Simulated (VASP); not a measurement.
VASP runs on CsPbBr3 (space group Pm-3m) share one base input (PBEsol GGA, plane waves, VASP's PBE PAW potentials (set 64)) and change the settings named in each case.

KPOINTS:
```
Automatic mesh
0
Gamma
3 3 3
0 0 0
```

### POSCAR
```
CsPbBr3
1
    5.8700000000     0.0000000000     0.0000000000
    0.0000000000     5.8700000000     0.0000000000
    0.0000000000     0.0000000000     5.8700000000
Cs Pb Br
1 1 3
Direct
  0.0000000000   0.0000000000   0.0000000000
  0.5000000000   0.5000000000   0.5000000000
  0.5000000000   0.0000000000   0.5000000000
  0.0000000000   0.5000000000   0.5000000000
  0.5000000000   0.5000000000   0.0000000000
```

**INCAR**
```
# general
SYSTEM  = CsPbBr3
PREC    = Accurate
ENCUT   = 300
LREAL   = F   # projection in real space or not
LASPH   = T   # aspherical one-centre terms

# electronic loop
EDIFF   = 1E-6
NELM    = 100   # most electronic steps
ALGO    = Normal   # blocked Davidson
LMAXMIX = 4

# smearing
ISMEAR  = -1
SIGMA   = 0.01   # width (eV)

# functional
GGA     = PS   # PBEsol

# ions
ISIF    = 2   # forces and stress, cell fixed

# output
LWAVE   = F
LCHARG  = F
```

POTCAR, in this order: Cs_sv Pb_d Br (PBE.64 set). Program: vasp_std.

```
change                                                                                                                                                  E(σ→0) (eV/atom)  pressure (GPa)
------------------------------------------------------------------------------------------------------------------------------------------------------  ----------------  --------------
base run                                                                                                                                                         -3.3880           -0.41
GGA removed, POTCAR Cs_sv Pb_d Br (LDA.64 set)                                                                                                                   -3.5889               …
GGA_COMPAT = .FALSE., LNONCOLLINEAR = .TRUE., LSORBIT = .TRUE., MAGMOM = 0.0 0.0 0.0 0.0 0.0 0.0 0.0 0.0 0.0 0.0 0.0 0.0 0.0 0.0 0.0, program vasp_ncl           -3.5131               …
KPOINTS 8×8×8 Γ-centred mesh                                                                                                                                     -3.3622           -0.10
```

### Question
Fill in the missing entries.

### Answer

- GGA removed, POTCAR Cs_sv Pb_d Br (LDA.64 set), pressure (GPa): -1.56
- GGA_COMPAT = .FALSE., LNONCOLLINEAR = .TRUE., LSORBIT = .TRUE., MAGMOM = 0.0 0.0 0.0 0.0 0.0 0.0 0.0 0.0 0.0 0.0 0.0 0.0 0.0 0.0 0.0, program vasp_ncl, pressure (GPa): -0.50

Energies of different potentials or functionals have different zeros.  Unless said otherwise, spin-orbit coupling is left out, though it shifts the bands of the heavy elements here. At 300 eV the pressure can carry a Pulay error. The 3×3×3 mesh is not converged: going to 8×8×8 moves the pressure from -0.41 to -0.10 GPa, more than spin-orbit coupling does, so both answers hold for the coarse mesh only.

Left out are runs that ran out of time, are held back, or changed the cell or the kind of run, fixed moments of cells without a moment, rows past the twelfth, gaps on odd meshes, pressures of charged cells and columns that move by less than the noise.

The structure is a typed CsPbBr3 crystal. The cell was not relaxed at this level.
